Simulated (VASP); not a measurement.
# Native point defects of WS2 (Tungstenite), part 10 of 17

Which native defect is cheapest in WS2 (Tungstenite), and how does that change with the growth condition? The start is a cell from a database of measured crystal structures.

VASP 6.6.1, plane waves and PAW; the level of theory is named at each step.

So far. Step 11 (The defect cell, 53 atoms, charge -1, defect W vacancy): Levels at the Fermi energy are partly filled: the carrier is shared among close levels or spread over a band.

The database entry behind the starting cell differs from later determinations by our own check (an axis about 1.4 % long against later determinations), so it need not match the best structure at ambient conditions.

## (12) The defect cell, 53 atoms, charge -2, defect W vacancy

This step: LDA, no spin polarisation; plane waves and PAW (W, S) (VASP 6.6.1).

This cell carries charge -2, set by NELECT and balanced by a uniform background.

Contents of INCAR:

```
SYSTEM = W17S36
PREC = Normal
ENCUT = 300
EDIFF = 1E-05
NELM = 120
ISMEAR = 0
SIGMA = 0.05
LREAL = Auto
ALGO = Fast
GGA = CA
NELECT = 320
NBANDS = 200
LASPH = .TRUE.
LORBIT = 11
LWAVE = True
LCHARG = .FALSE.
NCORE = 8
IBRION = 2
NSW = 50
ISIF = 2
EDIFFG = -0.03
POTIM = 0.4
MAXMIX = 40
ISYM = 0
```

Contents of POSCAR:

```
W17S36
1.0
    9.3686277393      0.0000000000      0.0000000000
   -4.6843138698      8.1134696208      0.0000000000
    0.0000000000      0.0000000000     12.1333678035
W S
17 36
Direct
    0.2218611600      0.4425115500      0.7489786900
    0.2177314700      0.7844322900      0.7528289700
    0.5559440900      0.1139723000      0.7506953000
    0.5555894200      0.4480590500      0.7492321400
    0.5555555600      0.7777777800      0.7500000000
    0.8895793600      0.1131273500      0.7484987200
    0.8888888900      0.4444444400      0.7500000000
    0.8901021600      0.7790000800      0.7510149800
    0.1111111100      0.2222222200      0.2500000000
    0.1111111100      0.5555555600      0.2500000000
    0.1111111100      0.8888888900      0.2500000000
    0.4444444400      0.2222222200      0.2500000000
    0.4444444400      0.5555555600      0.2500000000
    0.4444444400      0.8888888900      0.2500000000
    0.7777777800      0.2222222200      0.2500000000
    0.7777777800      0.5555555600      0.2500000000
    0.7777777800      0.8888888900      0.2500000000
    0.2222222200      0.1111111100      0.3788538100
    0.2222222200      0.4444444400      0.3788538100
    0.2222222200      0.7777777800      0.3788538100
    0.5555555600      0.1111111100      0.3788538100
    0.5555555600      0.4444444400      0.3788538100
    0.5555555600      0.7777777800      0.3788538100
    0.8888888900      0.1111111100      0.3788538100
    0.8888888900      0.4444444400      0.3788538100
    0.8888888900      0.7777777800      0.3788538100
    0.1130156100      0.2237618300      0.8781700300
    0.1111111100      0.5555555600      0.8788538100
    0.1084323400      0.8883929400      0.8766146800
    0.4471407000      0.2263976000      0.8767865700
    0.4444444400      0.5555555600      0.8788538100
    0.4444444400      0.8888888900      0.8788538100
    0.7777777800      0.2222222200      0.8788538100
    0.7777777800      0.5555555600      0.8788538100
    0.7777777800      0.8888888900      0.8788538100
    0.2222222200      0.1111111100      0.1211461900
    0.2222222200      0.4444444400      0.1211461900
    0.2222222200      0.7777777800      0.1211461900
    0.5555555600      0.1111111100      0.1211461900
    0.5555555600      0.4444444400      0.1211461900
    0.5555555600      0.7777777800      0.1211461900
    0.8888888900      0.1111111100      0.1211461900
    0.8888888900      0.4444444400      0.1211461900
    0.8888888900      0.7777777800      0.1211461900
    0.1138447500      0.2192333200      0.6225084900
    0.1111111100      0.5555555600      0.6211461900
    0.1109882500      0.8854273800      0.6191417400
    0.4443802800      0.2208021600      0.6220197000
    0.4444444400      0.5555555600      0.6211461900
    0.4444444400      0.8888888900      0.6211461900
    0.7777777800      0.2222222200      0.6211461900
    0.7777777800      0.5555555600      0.6211461900
    0.7777777800      0.8888888900      0.6211461900
```

Contents of KPOINTS:

```
Automatic mesh
0
Gamma
2 2 1
0 0 0
```

Potentials, in the order of the species: W and S (LDA family, release 64).

Launch:

```console
mpirun -np 8 vasp_std
```

The program printed:

```text
[... set-up lines as in an earlier step ...]
 entering main loop
       N       E                     dE             d eps       ncg     rms          rms(c)
DAV:   1     0.117816204280E+04    0.11782E+04   -0.10407E+05  1624   0.917E+02
DAV:   2    -0.341298234304E+03   -0.15195E+04   -0.14482E+04  2056   0.224E+02
DAV:   3    -0.459864236114E+03   -0.11857E+03   -0.11674E+03  1976   0.642E+01
DAV:   4    -0.464071460860E+03   -0.42072E+01   -0.41861E+01  2224   0.122E+01
DAV:   5    -0.464156682983E+03   -0.85222E-01   -0.84915E-01  2008   0.179E+00BRMIX: very serious problems
 the old and the new charge density differ
 old charge density:   318.00000 new  320.00002
    0.128E+02
RMM:   6    -0.441735938550E+03    0.22421E+02   -0.82656E+01  1672   0.133E+01    0.532E+01
RMM:   7    -0.438976456044E+03    0.27595E+01   -0.20214E+01  1600   0.812E+00    0.256E+01
RMM:   8    -0.439281188000E+03   -0.30473E+00   -0.10414E+01  1705   0.507E+00    0.433E+00
RMM:   9    -0.439124838127E+03    0.15635E+00   -0.18103E+00  1691   0.258E+00    0.239E+00
[...]
RMM:  16    -0.439034104840E+03   -0.15609E-04   -0.52881E-04  1778   0.349E-02    0.367E-02
RMM:  17    -0.439034098913E+03    0.59264E-05   -0.10486E-04  1481   0.146E-02    0.165E-02
RMM:  18    -0.439034097198E+03    0.17154E-05   -0.37087E-05  1158   0.856E-03
   1 F= -.43903410E+03 E0= -.43902574E+03  d E =-.439034E+03
[... from here on, the cycles between the ionic steps are left out ...]
   2 F= -.43920214E+03 E0= -.43919373E+03  d E =-.168046E+00
   3 F= -.43920321E+03 E0= -.43919482E+03  d E =-.169112E+00
   4 F= -.43922829E+03 E0= -.43921980E+03  d E =-.250856E-01
   5 F= -.43923106E+03 E0= -.43922252E+03  d E =-.278498E-01
   6 F= -.43923671E+03 E0= -.43922835E+03  d E =-.564822E-02
   7 F= -.43923674E+03 E0= -.43922840E+03  d E =-.568256E-02
   8 F= -.43923924E+03 E0= -.43923109E+03  d E =-.249845E-02
   9 F= -.43923928E+03 E0= -.43923116E+03  d E =-.253532E-02
  10 F= -.43923993E+03 E0= -.43923185E+03  d E =-.650270E-03
  11 F= -.43923994E+03 E0= -.43923188E+03  d E =-.665258E-03
  12 F= -.43924027E+03 E0= -.43923225E+03  d E =-.332618E-03
 trial-energy change:   -0.000333  1 .order   -0.000306   -0.000463   -0.000149
 step:   1.7297(harm=  1.7297)  dis= 0.00245  next Energy=  -439.240284 (dE=-0.342E-03)
 reached required accuracy - stopping structural energy minimisation
 writing wavefunctions
```

Wall time 2.6 min (8 MPI ranks of Intel Xeon 6975P-C (Granite Rapids), shared host); peak memory 1.2 GiB; 19 min of CPU time.

OUTCAR, selected parts (step 12):

```text
  Total       24.9643386     25.4358430     20.8283527      0.2902177      0.0423771     -0.0308140
  in kB       43.3677296     44.1868210     36.1827479      0.5041625      0.0736170     -0.0535296
  external PRESSURE =      41.2457662 kB  Pullay stress =       0.0000000 kB

 POSITION                                       TOTAL-FORCE (eV/Angst)
 -----------------------------------------------------------------------------------
     -0.01421      3.58257      9.10148         0.008749      0.008658      0.011666
     -1.60803      6.30034      9.09672        -0.002322     -0.000020     -0.008395
      4.67338      0.95443      9.10023        -0.002878      0.003352     -0.000431
      3.13392      3.59129      9.09757        -0.007002      0.012263      0.007871
      1.55537      6.31822      9.09842        -0.002339     -0.004770      0.001495
      7.82302      0.93838      9.10027         0.001376      0.003995      0.007515
      6.24942      3.60459      9.09847        -0.001045     -0.003764      0.002024
      4.70927      6.30848      9.09440         0.001739     -0.005636     -0.005035
     -0.00222      1.80378      3.03310        -0.000369     -0.000143     -0.005153
     -1.55987      4.50867      3.03334        -0.001583     -0.000070     -0.004859
     -3.12412      7.20936      3.03357        -0.000951      0.001040     -0.003235
      3.12402      1.80446      3.03334        -0.002167      0.000070     -0.004606
      1.56134      4.50467      3.03372        -0.001301      0.001001     -0.004860
     -0.00294      7.21394      3.03291        -0.000139     -0.000731     -0.003570
[...]
-----------------------------------------------------------------------------------
    total drift:                                0.048635      0.032749     -0.019829

  FREE ENERGIE OF THE ION-ELECTRON SYSTEM (eV)
  ---------------------------------------------------
  free  energy   TOTEN  =      -439.2402745592 eV

  energy  without entropy=     -439.2242305767  energy(sigma->0) =     -439.23225257

[... 3 parts as in an earlier step ...]

[... 1 further part left out ...]
[key lines of the parts left out:]
E-fermi :   6.7844
```

Step by step:

```tsv
step	energy less that of the first step (eV)	largest force (eV/Å)
1	0.0000	1.7002
2	-0.1680	0.4246
3	-0.1691	0.4171
4	-0.1942	0.1658
5	-0.1970	0.1548
6	-0.2026	0.0910
7	-0.2026	0.0951
8	-0.2051	0.0552
9	-0.2052	0.0552
10	-0.2058	0.0323
11	-0.2058	0.0310
12	-0.2062	0.0232
```

The atoms that moved most (Å):

```tsv
atom	dx	dy	dz	length
W2	0.027	-0.064	-0.038	0.079
W4	0.028	-0.044	0.007	0.052
S50	-0.032	0.023	0.023	0.046
S32	-0.032	0.022	-0.024	0.045
S45	-0.033	0.022	0.017	0.043
W6	0.019	0.021	0.018	0.033
W3	-0.001	0.030	-0.008	0.031
S47	-0.016	-0.007	0.025	0.030
```

The run ended after 12 ionic steps, 0.206 eV below its first step, once the forces on the free atoms met EDIFFG = -0.03.

The 6 first neighbours (S) lie 2.39 Å from the site in the perfect crystal and 2.39 Å on average after the relaxation (-0.0 %).

Levels at the Fermi energy are partly filled: the carrier is shared among close levels or spread over a band.

(Part 10 of 17 ends here.)

[Lines on the potential files, build, host, timing and source positions are cut from VASP's logs without a mark.]

[Logs are printed without paths, hosts, clocks, repeated set-up lines and the standing remarks that a program may print on its own settings, such as how far it seeks lower states.]

[Hosts, paths, dates, database ids (printed as entryN), source tags and the programs' standing remarks are cut or masked in the printed files.]

[In band tables of VASP the shares of atoms and orbitals are scaled to a sum of 1 inside the atoms' spheres.]

[Runs that stopped without an error message from VASP are left out.]
